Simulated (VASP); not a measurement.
The cell holds one Ba (bcc) (211) slab, with vacuum along c, ions free to move until forces fall under 0.03 eV/Å, no reconstruction beyond this cell, dipole correction on.

Data:

```xyz
5
Lattice="4.3537 0.0000 0.0000 0.0000 7.1095 0.0000 0.0000 0.0000 25.2831" Properties=species:S:1:pos:R:3 pbc="T T T"
Ba     1.2756     3.5547     8.6422
Ba     3.1391     0.0000    10.6491
Ba     0.0000     3.5547    12.6415
Ba     1.2146     0.0000    14.6340
Ba     3.0780     3.5547    16.6409
```

Calculation: PBE GGA, VASP's PBE PAW potentials (set 64) (plane waves; VASP 6.6.1). Run with 400 eV cut-off, 7×4×1 Γ-centred mesh, first-order Methfessel-Paxton smearing of 0.10 eV, potentials Ba_sv.

Slab and bulk use different k-meshes, so the surface energy is good to a few per cent at best. Unless said otherwise, spin-orbit coupling is left out, though it shifts the bands of the heavy elements here.

Problem. Predict its surface energy, work function, band gap (on the k-mesh).

Solution. 
```yaml
surface_energy: 0.37 J/m²
work_function: 2.34 eV
band gap (on the k-mesh): none (metal, semimetal or under 0.01 eV)
```

The cell is a thin slab with vacuum, built from Ba (bcc): (211) face.
